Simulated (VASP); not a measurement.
A convergence study with VASP on Er (space group no. 194 when undisturbed): a few settings are varied, all else stays as given below, so the limit is that of these other settings. One atom is moved off its site, so that forces are finite.

```
Er
1.0
    1.77110    -3.06764     0.00000
    1.77110     3.06764     0.00000
    0.00000     0.00000     5.56205
Er
2
Direct
  0.33333   0.66667   0.25899
  0.66667   0.33333   0.75000
```
Starting moments (μB, in the order of the record's atoms Er Er): 3.0 3.0.

Calculation: PBEsol GGA, VASP's PBE PAW potentials (set 64) (plane waves; VASP). The last row used: 300 eV cut-off, 20×20×11 Γ-centred mesh, tetrahedra with Blöchl corrections, potentials Er.

```csv
setting,E (eV/atom),pressure (GPa),largest force (eV/Å),moment (μB per two-atom cell),irreducible k-points
5×5×3 mesh,-5.2244,-2.20,0.159,4.200,12
6×6×3 mesh,[?],[?],0.172,[?],17
7×7×4 mesh,-5.2226,-1.82,0.172,4.294,28
9×9×5 mesh,-5.2191,-1.76,0.183,4.414,50
11×11×6 mesh,[?],[?],0.184,[?],84
13×13×7 mesh,-5.2206,-1.83,0.183,4.450,126
16×16×9 mesh,-5.2203,-1.83,0.183,4.461,234
20×20×11 mesh,-5.2203,-1.78,0.184,4.482,429
```

Task: What belongs in the gaps?

Result: 
- 6×6×3 mesh, E (eV/atom): -5.2219
- 6×6×3 mesh, pressure (GPa): -1.93
- 6×6×3 mesh, moment (μB): 4.381
- 11×11×6 mesh, E (eV/atom): -5.2198
- 11×11×6 mesh, pressure (GPa): -1.79
- 11×11×6 mesh, moment (μB): 4.468

Left out are rungs that failed or repeat a setting and relaxations that didn't move; long series are thinned to 24 rows.

The structure is a typed Er crystal (space group no. 194). The cell was not relaxed at this level, it is distorted from the ideal structure. The spin order is the one that the start imposed; others were not tried in this run. The 4f electrons are treated as valence, without a Hubbard U or spin–orbit coupling. A plain GGA describes such localised shells poorly, so the table shows convergence with the mesh, not the magnetism of real erbium.
